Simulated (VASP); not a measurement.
These are HSE06 screened hybrid, VASP's PBE PAW potentials (set 64) (plane waves; VASP) values and carry that method's errors.

The input files of a VASP run:

**KPOINTS**
```
Regular mesh
0
Gamma
 7 7 7
0.5 0.5 0.5
```

File POSCAR:
```
MgS
2.6294020
  0.0000000000   1.0000000000   1.0000000000
  1.0000000000   0.0000000000   1.0000000000
  1.0000000000   1.0000000000   0.0000000000
Mg S
1 1
Direct
  0.0000000000   0.0000000000   0.0000000000
  0.5000000000   0.5000000000   0.5000000000
```

**INCAR**
```
# general
SYSTEM   = MgS
PREC     = Accurate
ENCUT    = 300
LREAL    = .False.
LASPH    = .True.
ISYM     = 3

# electronic loop
EDIFF    = 1E-6
NELM     = 100
ALGO     = Normal

# smearing
ISMEAR   = 0
SIGMA    = 0.01

# functional
GGA      = PE
LHFCALC  = .True.
AEXX     = 0.25
HFSCREEN = 0.2
PRECFOCK = Fast

# ions
ISIF     = 2

# output
LWAVE    = .False.
LCHARG   = .False.
```

POTCAR, in this order: Mg S (PBE.64 set). Program: vasp_std.

Output of the run:

File OUTCAR:
```
 ion  position               nearest neighbor table
   1  0.000  0.000  0.000-   2 2.63   2 2.63   2 2.63   2 2.63   2 2.63   2 2.63
   2  0.500  0.500  0.500-   1 2.63   1 2.63   1 2.63   1 2.63   1 2.63   1 2.63
  LATTYP: Found a face centered cubic cell.
 ALAT       =     5.2588040000
 Subroutine PRICEL returns:
 Original cell was already a primitive cell.
 Subroutine GETGRP returns: Found 48 space group operations
The static configuration has the point symmetry O_h .
The dynamic configuration has the point symmetry O_h .
 Subroutine INISYM returns: Found 48 space group operations
 Subroutine IBZKPT returns following result:
 Found     44 irreducible k-points:

 Following reciprocal coordinates:
            Coordinates               Weight
  0.071429  0.071429  0.071429      8.000000
  0.214286  0.071429  0.071429     24.000000
  0.357143  0.071429  0.071429     24.000000
  0.500000  0.071429  0.071429     24.000000
 -0.357143  0.071429  0.071429     24.000000
 -0.214286  0.071429  0.071429     24.000000
 -0.071429  0.071429  0.071429     24.000000
  0.214286  0.214286  0.071429     24.000000
  0.357143  0.214286  0.071429     48.000000
  0.500000  0.214286  0.071429     48.000000
 -0.357143  0.214286  0.071429     48.000000
 -0.214286  0.214286  0.071429     48.000000
 -0.071429  0.214286  0.071429     48.000000
  0.357143  0.357143  0.071429     24.000000
  0.500000  0.357143  0.071429     48.000000
 -0.357143  0.357143  0.071429     48.000000
 -0.214286  0.357143  0.071429     48.000000
 -0.071429  0.357143  0.071429     48.000000
  0.500000  0.500000  0.071429     24.000000
 -0.357143  0.500000  0.071429     48.000000
 -0.214286  0.500000  0.071429     48.000000
 -0.071429  0.500000  0.071429     24.000000
 -0.357143 -0.357143  0.071429     24.000000
 -0.214286 -0.357143  0.071429     48.000000
...
```

OSZICAR:
```
       N       E                     dE             d eps       ncg     rms          rms(c)
DAV:   1    -0.243013045831E+03   -0.24301E+03   -0.27787E+03   808   0.508E+02
DAV:   2    -0.264878019536E+03   -0.21865E+02   -0.20485E+02  1024   0.866E+01
DAV:   3    -0.265426856983E+03   -0.54884E+00   -0.54884E+00   848   0.184E+01
DAV:   4    -0.265428838819E+03   -0.19818E-02   -0.19818E-02  1112   0.125E+00
DAV:   5    -0.104390726316E+02    0.25499E+03   -0.17871E+00   880   0.111E+01    0.463E+00
DAV:   6    -0.992261708263E+01    0.51646E+00   -0.14178E+00   728   0.630E+00    0.400E+00
DAV:   7    -0.990111659746E+01    0.21500E-01   -0.35501E-01   840   0.316E+00    0.369E+00
DAV:   8    -0.989945127753E+01    0.16653E-02   -0.24928E-02   992   0.896E-01    0.229E+00
DAV:   9    -0.989586248445E+01    0.35888E-02   -0.14615E-03  1000   0.334E-01    0.122E+00
DAV:  10    -0.989442313539E+01    0.14393E-02   -0.84604E-04   904   0.242E-01    0.586E-01
DAV:  11    -0.989394975655E+01    0.47338E-03   -0.27953E-04   968   0.143E-01    0.269E-01
DAV:  12    -0.989377916269E+01    0.17059E-03   -0.83067E-05   968   0.825E-02    0.124E-01
DAV:  13    -0.989371660781E+01    0.62555E-04   -0.33163E-05  1008   0.508E-02    0.601E-02
DAV:  14    -0.989369413527E+01    0.22473E-04   -0.13767E-05  1016   0.322E-02    0.322E-02
DAV:  15    -0.989368609713E+01    0.80381E-05   -0.52773E-06  1040   0.200E-02    0.207E-02
DAV:  16    -0.989368319601E+01    0.29011E-05   -0.20029E-06   904   0.125E-02    0.152E-02
DAV:  17    -0.989368212004E+01    0.10760E-05   -0.75646E-07   576   0.788E-03    0.114E-02
DAV:  18    -0.989368171678E+01    0.40326E-06   -0.32327E-07   408   0.551E-03
   1 F= -.98936817E+01 E0= -.98936817E+01  d E =-.125745E-42
```

File OUTCAR:
```
------------------------ aborting loop because EDIFF is reached ----------------------------------------
  FORCE on cell =-STRESS in cart. coord.  units (eV):
  Direction    XX          YY          ZZ          XY          YZ          ZX
  --------------------------------------------------------------------------------------
  Total       -0.7266751     -0.7266751     -0.7266751      0.0000000      0.0000000     -0.0000000
  in kB      -32.0221063    -32.0221063    -32.0221063      0.0000000      0.0000000     -0.0000000
  external PRESSURE =     -32.0221063 kB  Pullay stress =       0.0000000 kB
  volume of cell :       36.36
      direct lattice vectors                 reciprocal lattice vectors
     0.000000000  2.629402000  2.629402000    -0.190157306  0.190157306  0.190157306
     2.629402000  0.000000000  2.629402000     0.190157306 -0.190157306  0.190157306
     2.629402000  2.629402000  0.000000000     0.190157306  0.190157306 -0.190157306
 POSITION                                       TOTAL-FORCE (eV/Angst)
 -----------------------------------------------------------------------------------
      0.00000      0.00000      0.00000        -0.000000     -0.000000     -0.000000
      2.62940      2.62940      2.62940         0.000000      0.000000      0.000000
 -----------------------------------------------------------------------------------
    total drift:                               -0.000000      0.000000     -0.000015
  FREE ENERGIE OF THE ION-ELECTRON SYSTEM (eV)
  ---------------------------------------------------
  free  energy   TOTEN  =        -9.8936817168 eV

  energy  without entropy=       -9.8936817168  energy(sigma->0) =       -9.89368172

  exchange ACFDT corr.  =         0.00000000  see jH, gK, PRB 81, 115126
```
(Selected blocks of OUTCAR.)

The structure comes from a computed database's MgS entry; how it stands against other phases isn't given here. The cell was not relaxed at this level. The printed pressure also holds a Pulay part from the low 300 eV cutoff, so it isn't a converged stress; the zero beside "Pullay stress" is only the input setting, not a computed correction.
